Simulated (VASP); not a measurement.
Computed with r2SCAN meta-GGA, VASP's PBE PAW potentials (set 64) (plane waves; VASP).

A VASP calculation is set up with these files.

### KPOINTS
```
Automatic mesh
0
gamma
 3 7 1
```

**INCAR**
```
ENCUT=400   ! plane-wave cut-off (eV)
PREC=Normal
NELMIN=4
LCHARG=.FALSE.
LREAL=.FALSE.
ISMEAR=1
LORBIT=11   ! lm-projected
ALGO=Normal
DIPOL=0.5 0.5 0.5
LASPH=.TRUE.   ! aspherical one-centre terms
IDIPOL=3
SIGMA=0.1   ! width (eV)
NELM=100
LVHAR=.TRUE.
EDIFF=1E-6
LWAVE=.FALSE.
LMIXTAU=.TRUE.
LDIPOL=.TRUE.
SYSTEM=Ca(211) slab
METAGGA=R2SCAN
```

POSCAR:
```
Ca(211) slab
1
    9.6520386602     0.0000000000     0.0000000000
    0.0000000000     3.9404282420     0.0000000000
    0.0000000000     0.0000000000    24.0801549081
Ca
8
Direct
  0.8327348841   0.2500000000   0.3369529373
  0.1607849667   0.7500000000   0.3811717044
  0.5031819535   0.2500000000   0.4294189269
  0.8327038853   0.7500000000   0.4745891413
  0.1672961147   0.2500000000   0.5254108587
  0.4968180465   0.7500000000   0.5705810731
  0.8392150333   0.2500000000   0.6188282956
  0.1672651159   0.7500000000   0.6630470627
```

POTCAR, in this order: Ca_sv (PBE.64 set). Program: vasp_std. Read from the step before: WAVECAR.

The resulting files:

OUTCAR:
```
 ion  position               nearest neighbor table
   1  0.833  0.250  0.337-
   2  0.161  0.750  0.381-
   3  0.503  0.250  0.429-
   4  0.833  0.750  0.475-
   5  0.167  0.250  0.525-
   6  0.497  0.750  0.571-
   7  0.839  0.250  0.619-
   8  0.167  0.750  0.663-
  LATTYP: Found a simple orthorhombic cell.
 ALAT       =     3.9404282420
 B/A-ratio  =     2.4494897680
 C/A-ratio  =     6.1110502284
 Subroutine PRICEL returns:
 Original cell was already a primitive cell.
 Subroutine GETGRP returns: Found  4 space group operations
The static configuration has the point symmetry S_2 .
 The point group associated with its full space group is C_2h.
The dynamic configuration has the point symmetry S_2 .
 Subroutine INISYM returns: Found  4 space group operations
 Subroutine IBZKPT returns following result:
 Found      8 irreducible k-points:

 Following reciprocal coordinates:
            Coordinates               Weight
...
```

**OSZICAR**
```
       N       E                     dE             d eps       ncg     rms          rms(c)
DAV:   1    -0.535585702185E+02   -0.53559E+02   -0.24683E-06   584   0.706E-03    0.421E-04
DAV:   2    -0.535585715189E+02   -0.13004E-05   -0.53546E-07   616   0.350E-03    0.205E-04
DAV:   3    -0.535585718679E+02   -0.34903E-06   -0.27940E-07   544   0.289E-03    0.137E-04
DAV:   4    -0.535585716819E+02    0.18599E-06   -0.26423E-07   496   0.282E-03
   1 F= -.53558572E+02 E0= -.53558178E+02  d E =-.118061E-02
```

### OUTCAR
```
------------------------ aborting loop because EDIFF is reached ----------------------------------------
  FORCE on cell =-STRESS in cart. coord.  units (eV):
  Direction    XX          YY          ZZ          XY          YZ          ZX
  --------------------------------------------------------------------------------------
  Total       -1.1890685     -0.3183351     -0.8717929      0.0000000      0.0000000      0.4714763
  in kB       -2.0801551     -0.5568950     -1.5251135      0.0000000      0.0000000      0.8248001
  external PRESSURE =      -1.3873879 kB  Pullay stress =       0.0000000 kB
  volume of cell :      915.84
      direct lattice vectors                 reciprocal lattice vectors
     9.652038660  0.000000000  0.000000000     0.103605055  0.000000000  0.000000000
     0.000000000  3.940428242  0.000000000     0.000000000  0.253779523  0.000000000
     0.000000000  0.000000000 24.080154908     0.000000000  0.000000000  0.041527972
 POSITION                                       TOTAL-FORCE (eV/Angst)
 -----------------------------------------------------------------------------------
      8.03759      0.98511      8.11388        -0.042060     -0.000000      0.039452
      1.55190      2.95532      9.17867         0.009510     -0.000000      0.069361
      4.85673      0.98511     10.34047        -0.068525     -0.000000     -0.005410
      8.03729      2.95532     11.42818         0.022372     -0.000000      0.077647
      1.61475      0.98511     12.65197        -0.022372      0.000000     -0.077647
      4.79531      2.95532     13.73968         0.068525      0.000000      0.005410
      8.10014      0.98511     14.90148        -0.009510     -0.000000     -0.069361
      1.61445      2.95532     15.96628         0.042060     -0.000000     -0.039452
 -----------------------------------------------------------------------------------
    total drift:                                0.000000     -0.000000      0.000000
  FREE ENERGIE OF THE ION-ELECTRON SYSTEM (eV)
  ---------------------------------------------------
  free  energy   TOTEN  =       -53.5585716819 eV

  energy  without entropy=      -53.5573910707  energy(sigma->0) =      -53.55817814

 total charge

# of ion       s       p       d       tot
------------------------------------------
    1        2.085   5.832   0.114   8.030
    2        2.080   5.833   0.123   8.036
    3        2.076   5.836   0.128   8.040
    4        2.072   5.838   0.143   8.054
    5        2.072   5.838   0.143   8.054
    6        2.076   5.836   0.128   8.040
    7        2.080   5.833   0.123   8.036
    8        2.085   5.832   0.114   8.030
--------------------------------------------------
tot         16.625  46.679   1.016  64.320
```
(Selected blocks of OUTCAR.)

This is a static calculation at fixed positions, converged electronically. Forces of up to 0.08 eV/Å remain, so the slab isn't fully relaxed.

The cell is a thin slab with vacuum, built from Ca (fcc): (211) face.
